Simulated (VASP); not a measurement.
Here is a VASP 6.6.1 calculation.

The input INCAR:

```
SYSTEM = ScInTeSe
PREC     = Accurate       ! precision mode
ENCUT    = 520            ! plane-wave cutoff, eV
EDIFF    = 1E-6           ! SCF threshold, eV
ISMEAR   = 0              ! smearing method
SIGMA    = 0.1            ! smearing width, eV
LREAL    = .FALSE.        ! projectors in reciprocal space
LASPH    = .TRUE.         ! aspherical terms in the spheres
NELM     = 150            ! most SCF steps
ALGO     = Normal         ! electronic algorithm
ISIF     = 2              ! what is computed and relaxed
LWAVE    = .FALSE.        ! write WAVECAR
LCHARG   = .FALSE.        ! write CHGCAR
METAGGA  = R2SCAN         ! meta-GGA
LMIXTAU  = .TRUE.       
NBANDS   = 26             ! bands
KPAR     = 4
```

The input KPOINTS:

```
Automatic mesh
0
G
  10 10 4
  0 0 0
```

POSCAR

```
ScInTeSe                                
1.0
    4.0825738542     -0.0000000000     -0.0000000000
   -2.0412869271      3.5356126679      0.0000000000
    0.0000000000      0.0000000000      8.0719803131
  Sc              In              Te              Se            
     1     1     1     1
Direct
     0.0000000000000000    0.0000000000000000    0.9917823976511004
     0.0000000000000000    0.0000000000000000    0.5051695824293021
     0.3333333300000021    0.6666666699999979    0.2161954881402482
     0.6666666699999979    0.3333333300000021    0.8220531317793454
```

Potentials or basis: VASP PAW PBE potentials, release 64 (Sc_sv, In_d, Te, Se).

The run is started by

```bash
$ cat potpaw_PBE.64/Sc_sv/POTCAR potpaw_PBE.64/In_d/POTCAR potpaw_PBE.64/Te/POTCAR potpaw_PBE.64/Se/POTCAR > POTCAR
$ mpirun -np 4 vasp_std > vasp.out
```

Question: Estimate the pressure.

Answer: -0.3 GPa.

Question: Estimate the band gap on the k mesh.

Answer: None (metal or under the smearing width).

Question: What does it give for the largest force?

Answer: 0.069 eV/Å.

Forces on the atoms (eV/Å):
```
Sc   0.000  0.000 -0.006
In   0.000  0.000 -0.069
Te   0.000  0.000  0.015
Se   0.000  0.000  0.060
```

Caveat: the PAW data sets were made with another functional, which shifts forces and pressure a little. Spin-orbit coupling is left out, which matters for the levels of Te.

The r2SCAN single point behind this (4 atoms in its input) needed 2 min of wall time on 4 MPI ranks of Intel Xeon 6975P-C (Granite Rapids). The host was shared with other jobs.
